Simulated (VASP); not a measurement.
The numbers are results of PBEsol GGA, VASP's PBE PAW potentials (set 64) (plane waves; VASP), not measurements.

VASP ran on this input.

### POSCAR
```
PbF2
1
    4.2250050000     0.0000000000     0.0000000000
   -4.2250050000     4.2250050000     0.0000000000
    0.0000000000     0.0000000000    22.3529050000
F Pb
8 4
Direct
  0.5000000000   0.5000000000   0.4007530000
  0.5000000000   0.0000000000   0.4007530000
  0.5000000000   0.0000000000   0.2684210000
  0.5000000000   0.5000000000   0.2684210000
  0.5000000000   0.5000000000   0.6654130000
  0.5000000000   0.0000000000   0.6654130000
  0.5000000000   0.0000000000   0.5330810000
  0.5000000000   0.5000000000   0.5330810000
  0.0000000000   0.0000000000   0.4669190000
  0.0000000000   0.5000000000   0.3345870000
  0.0000000000   0.0000000000   0.7315790000
  0.0000000000   0.5000000000   0.5992470000
```

**INCAR**
```
# general
SYSTEM  = PbF2
PREC    = Accurate
ENCUT   = 400   # plane-wave cut-off (eV)
LREAL   = .FALSE.   # projection in real space or not
LASPH   = .TRUE.   # aspherical one-centre terms

# electronic loop
EDIFF   = 1E-6   # SCF stop (eV)
NELM    = 100   # most electronic steps
ALGO    = Normal   # blocked Davidson
LMAXMIX = 4   # l cut-off of mixed one-centre charges

# smearing
ISMEAR  = -1
SIGMA   = 0.1   # width (eV)

# functional
GGA     = PS

# ions
ISIF    = 2

# output
LWAVE   = .FALSE.
LCHARG  = .FALSE.
```

**KPOINTS**
```
Automatic mesh
0
Gamma
5 5 1
0 0 0
```

POTCAR, in this order: F Pb_d (PBE.64 set). Program: vasp_std.

Output

File OSZICAR:
```
       N       E                     dE             d eps       ncg     rms          rms(c)
DAV:   1     0.129714257316E+04    0.12971E+04   -0.47803E+04   828   0.136E+03
DAV:   2     0.140333134591E+03   -0.11568E+04   -0.11001E+04   894   0.422E+02
DAV:   3    -0.570420620556E+02   -0.19738E+03   -0.19426E+03  1024   0.211E+02
DAV:   4    -0.653792880343E+02   -0.83372E+01   -0.82945E+01   984   0.520E+01
DAV:   5    -0.657197224430E+02   -0.34043E+00   -0.34021E+00  1050   0.940E+00    0.144E+01
DAV:   6    -0.550747302132E+02    0.10645E+02   -0.26645E+01  1320   0.548E+01    0.996E+00
DAV:   7    -0.572629342902E+02   -0.21882E+01   -0.12602E+01  1016   0.112E+01    0.586E+00
DAV:   8    -0.554574466929E+02    0.18055E+01   -0.71718E-01  1160   0.760E+00    0.445E+00
DAV:   9    -0.615910105107E+02   -0.61336E+01   -0.13923E+00  1290   0.110E+01    0.252E+01
DAV:  10    -0.545074209780E+02    0.70836E+01   -0.15392E+01  1133   0.597E+00    0.282E+00
DAV:  11    -0.548768344477E+02   -0.36941E+00   -0.14998E+00  1058   0.267E+00    0.572E+00
DAV:  12    -0.543857829525E+02    0.49105E+00   -0.37267E-01  1109   0.171E+00    0.112E+00
DAV:  13    -0.545333030841E+02   -0.14752E+00   -0.71962E-02  1256   0.144E+00    0.300E+00
DAV:  14    -0.544100170336E+02    0.12329E+00   -0.18370E-02  1061   0.789E-01    0.166E+00
DAV:  15    -0.543772726026E+02    0.32744E-01   -0.10342E-02  1234   0.513E-01    0.539E-01
DAV:  16    -0.543744174593E+02    0.28551E-02   -0.35299E-03   994   0.325E-01    0.494E-01
DAV:  17    -0.543715667290E+02    0.28507E-02   -0.59659E-03  1052   0.375E-01    0.149E-01
DAV:  18    -0.543776186102E+02   -0.60519E-02   -0.56700E-03  1045   0.296E-01    0.649E-01
DAV:  19    -0.543743380249E+02    0.32806E-02   -0.18031E-03   997   0.281E-01    0.193E-01
DAV:  20    -0.543743955433E+02   -0.57518E-04   -0.36103E-04  1080   0.921E-02    0.194E-01
DAV:  21    -0.543741852234E+02    0.21032E-03   -0.30279E-04   973   0.898E-02    0.694E-02
DAV:  22    -0.543744407741E+02   -0.25555E-03   -0.65511E-05  1101   0.530E-02    0.108E-01
DAV:  23    -0.543745358579E+02   -0.95084E-04   -0.76526E-05   981   0.407E-02    0.739E-02
DAV:  24    -0.543745844223E+02   -0.48564E-04   -0.39211E-05  1026   0.304E-02    0.242E-02
DAV:  25    -0.543746266663E+02   -0.42244E-04   -0.94165E-06   794   0.125E-02    0.235E-02
DAV:  26    -0.543746570892E+02   -0.30423E-04   -0.41543E-06   690   0.634E-03    0.212E-02
DAV:  27    -0.543746599006E+02   -0.28113E-05   -0.15891E-06   605   0.769E-03    0.147E-03
DAV:  28    -0.543746608670E+02   -0.96638E-06   -0.32056E-07   544   0.372E-03
   1 F= -.54374661E+02 E0= -.54251568E+02  d E =-.246186E+00
```

**OUTCAR**
```
------------------------ aborting loop because EDIFF is reached ----------------------------------------
  FORCE on cell =-STRESS in cart. coord.  units (eV):
  Direction    XX          YY          ZZ          XY          YZ          ZX
  --------------------------------------------------------------------------------------
  Total      -16.0695093    -16.0695093    -15.8964214      0.0000000      0.0000000      0.0000000
  in kB      -64.5245184    -64.5245184    -63.8295117      0.0000000      0.0000000      0.0000000
  external PRESSURE =     -64.2928495 kB  Pullay stress =       0.0000000 kB
  volume of cell :      399.01
      direct lattice vectors                 reciprocal lattice vectors
     4.225005000  0.000000000  0.000000000     0.236686110  0.236686110  0.000000000
    -4.225005000  4.225005000  0.000000000     0.000000000  0.236686110  0.000000000
     0.000000000  0.000000000 22.352905000     0.000000000  0.000000000  0.044736915
 POSITION                                       TOTAL-FORCE (eV/Angst)
 -----------------------------------------------------------------------------------
      0.00000      2.11250      8.95799        -0.000000     -0.000000      0.538756
      2.11250      0.00000      8.95799         0.000000     -0.000000      0.538756
      2.11250      0.00000      5.99999         0.000000     -0.000000      1.433182
      0.00000      2.11250      5.99999        -0.000000      0.000000      1.433182
      0.00000      2.11250     14.87391        -0.000000     -0.000000      0.424098
      2.11250      0.00000     14.87391        -0.000000      0.000000      0.424098
      2.11250      0.00000     11.91591         0.000000      0.000000      0.552678
      0.00000      2.11250     11.91591         0.000000     -0.000000      0.552678
      0.00000      0.00000     10.43700         0.000000      0.000000     -1.138445
     -2.11250      2.11250      7.47899         0.000000      0.000000     -3.173478
      0.00000      0.00000     16.35292         0.000000     -0.000000     -0.511052
     -2.11250      2.11250     13.39491         0.000000     -0.000000     -1.074454
 -----------------------------------------------------------------------------------
    total drift:                                0.000000      0.000001     -0.003384
  FREE ENERGIE OF THE ION-ELECTRON SYSTEM (eV)
  ---------------------------------------------------
  free  energy   TOTEN  =       -54.3746608670 eV

  energy  without entropy=      -54.1284747163  energy(sigma->0) =      -54.25156779
```
(Selected blocks of OUTCAR.)

At this cut-off the stress carries a Pulay error, which pulls relaxed volumes low. The cell holds a wide vacuum, so values per volume refer to the whole cell.

The cell is an unrelaxed polar slab cut from fluorite-type PbF2, with an F layer at one face and a Pb layer at the other. No dipole correction was set, so the energy and forces include an artificial field between periodic images. The slab comes out metallic, though bulk PbF2 is an insulator.
